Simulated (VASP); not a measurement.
Computed with SCAN meta-GGA, VASP's PBE PAW potentials (set 64) (plane waves; VASP).

Input for VASP

KPOINTS:
```
kpoints
0
gamma
  6 6 9
```

File POSCAR:
```
SiO2
1
    4.1773775122    -0.0000000000     0.0000000000
    0.0000000000     4.1773775122     0.0000000000
    0.0000000000     0.0000000000     2.6699464817
Si O
2 4
Direct
  0.0000000000   0.0000000000   0.0000000000
  0.5000000000   0.5000000000   0.5000000000
  0.3059348178   0.3059348178   1.0000000000
  0.8059348178   0.1940651822   0.5000000000
  0.1940651822   0.8059348178   0.5000000000
  0.6940651822   0.6940651822   0.0000000000
```

KPOINTS_OPT:
```
k-points along high-symmetry lines
6
Line-mode
Reciprocal
  0.000000   0.000000   0.000000 ! GAMMA
  0.000000   0.500000   0.000000 ! X

  0.000000   0.500000   0.000000 ! X
  0.500000   0.500000   0.000000 ! M

  0.500000   0.500000   0.000000 ! M
  0.000000   0.000000   0.000000 ! GAMMA

  0.000000   0.000000   0.000000 ! GAMMA
  0.000000   0.000000   0.500000 ! Z

  0.000000   0.000000   0.500000 ! Z
  0.000000   0.500000   0.500000 ! R

  0.000000   0.500000   0.500000 ! R
  0.500000   0.500000   0.500000 ! A

  0.500000   0.500000   0.500000 ! A
  0.000000   0.000000   0.500000 ! Z

  0.000000   0.500000   0.000000 ! X
  0.000000   0.500000   0.500000 ! R

  0.500000   0.500000   0.000000 ! M
  0.500000   0.500000   0.500000 ! A
```

### INCAR
```
SYSTEM = SiO2
PREC = Accurate
ENCUT = 520
EDIFF = 1E-7
NELM = 100
ALGO = Normal
LREAL = .FALSE.
LASPH = .TRUE.
ISMEAR = -5
METAGGA = SCAN
LMIXTAU = .TRUE.
LWAVE = .FALSE.
LCHARG = .FALSE.
LORBIT = 11
NEDOS = 601
ISIF = 2
LEFG = .TRUE.
```

POTCAR, in this order: Si O (PBE.64 set). Program: vasp_std.

The run wrote:

### OSZICAR
```
       N       E                     dE             d eps       ncg     rms          rms(c)
DAV:   1     0.147872383481E+03    0.14787E+03   -0.18818E+04  2040   0.158E+03
DAV:   2    -0.695102950226E+02   -0.21738E+03   -0.21020E+03  2716   0.334E+02
DAV:   3    -0.765462801447E+02   -0.70360E+01   -0.70131E+01  2400   0.647E+01
DAV:   4    -0.765972532931E+02   -0.50973E-01   -0.50901E-01  2372   0.615E+00
DAV:   5    -0.765977934486E+02   -0.54016E-03   -0.54006E-03  2336   0.617E-01    0.181E+01
DAV:   6    -0.619412928610E+02    0.14657E+02   -0.91097E+00  2280   0.208E+01    0.939E+00
DAV:   7    -0.628775265893E+02   -0.93623E+00   -0.57754E+00  2132   0.260E+01    0.367E+00
DAV:   8    -0.649423167762E+02   -0.20648E+01   -0.12876E+00  2104   0.132E+01    0.181E+00
DAV:   9    -0.620051081904E+02    0.29372E+01   -0.83558E-01  2148   0.910E+00    0.630E-01
DAV:  10    -0.623316714485E+02   -0.32656E+00   -0.83660E-02  2300   0.301E+00    0.358E-01
DAV:  11    -0.623772340391E+02   -0.45563E-01   -0.15732E-02  2188   0.148E+00    0.178E-01
DAV:  12    -0.624199475845E+02   -0.42714E-01   -0.13863E-02  2116   0.133E+00    0.149E-01
DAV:  13    -0.624220929120E+02   -0.21453E-02   -0.35637E-03  2276   0.538E-01    0.273E-02
DAV:  14    -0.624225493835E+02   -0.45647E-03   -0.31890E-04  2220   0.218E-01    0.163E-02
DAV:  15    -0.624225317891E+02    0.17594E-04   -0.44264E-05  2304   0.738E-02    0.100E-02
DAV:  16    -0.624225404976E+02   -0.87084E-05   -0.19917E-05  2160   0.506E-02    0.289E-03
DAV:  17    -0.624225439210E+02   -0.34234E-05   -0.50524E-06  2196   0.285E-02    0.236E-03
DAV:  18    -0.624225444391E+02   -0.51814E-06   -0.21102E-07  1496   0.587E-03    0.137E-03
DAV:  19    -0.624225445999E+02   -0.16080E-06   -0.12091E-07  1352   0.435E-03    0.781E-04
DAV:  20    -0.624225447448E+02   -0.14491E-06   -0.28525E-08  1192   0.179E-03    0.509E-04
DAV:  21    -0.624225448232E+02   -0.78391E-07   -0.49756E-09  1168   0.799E-04
   1 F= -.62422545E+02 E0= -.62422545E+02  d E =0.000000E+00
       N       E                     dE             ncg
       N       E                     dE             ncg
```

File OUTCAR:
```
------------------------ aborting loop because EDIFF is reached ----------------------------------------
  FORCE on cell =-STRESS in cart. coord.  units (eV):
  Direction    XX          YY          ZZ          XY          YZ          ZX
  --------------------------------------------------------------------------------------
  Total       -0.0197128     -0.0197128      0.0348917     -0.0000000      0.0000000      0.0000000
  in kB       -0.6778743     -0.6778743      1.1998367     -0.0000000      0.0000000      0.0000000
  external PRESSURE =      -0.0519707 kB  Pullay stress =       0.0000000 kB
  volume of cell :       46.59
      direct lattice vectors                 reciprocal lattice vectors
     4.177377512  0.000000000  0.000000000     0.239384637  0.000000000  0.000000000
     0.000000000  4.177377512  0.000000000     0.000000000  0.239384637  0.000000000
     0.000000000  0.000000000  2.669946482     0.000000000  0.000000000  0.374539343
 POSITION                                       TOTAL-FORCE (eV/Angst)
 -----------------------------------------------------------------------------------
      0.00000      0.00000      0.00000        -0.000000      0.000000      0.000000
      2.08869      2.08869      1.33497        -0.000000      0.000000      0.000000
      1.27801      1.27801      0.00000         0.004931      0.004931     -0.000000
      3.36669      0.81068      1.33497         0.004931     -0.004931      0.000000
      0.81068      3.36669      1.33497        -0.004931      0.004931     -0.000000
      2.89937      2.89937      0.00000        -0.004931     -0.004931      0.000000
 -----------------------------------------------------------------------------------
    total drift:                                0.000000      0.000000      0.000000
  FREE ENERGIE OF THE ION-ELECTRON SYSTEM (eV)
  ---------------------------------------------------
  free  energy   TOTEN  =       -62.4225448232 eV

  energy  without entropy=      -62.4225448232  energy(sigma->0) =      -62.42254482

 total charge

# of ion       s       p       d       tot
------------------------------------------
    1        0.572   0.867   0.000   1.440
    2        0.572   0.867   0.000   1.440
    3        1.562   3.723   0.000   5.285
    4        1.562   3.723   0.000   5.285
    5        1.562   3.723   0.000   5.285
    6        1.562   3.723   0.000   5.285
--------------------------------------------------
tot          7.392  16.628   0.000  24.019

 Electric field gradients after diagonalization (V/A^2)
 (convention: |V_zz| > |V_xx| > |V_yy|)
----------------------------------------------------------------------
 ion       V_xx      V_yy      V_zz     asymmetry (V_yy - V_xx)/ V_zz
----------------------------------------------------------------------
   1     -17.039    -3.088    20.127       0.693
   2     -17.039    -3.088    20.127       0.693
   3      63.071    47.660  -110.731       0.139
   4      63.071    47.660  -110.731       0.139
   5      63.071    47.660  -110.731       0.139
   6      63.071    47.660  -110.731       0.139
```
(Selected blocks of OUTCAR.)

The compound is SiO2 in the rutile structure, stishovite, a high-pressure form. It was relaxed first.
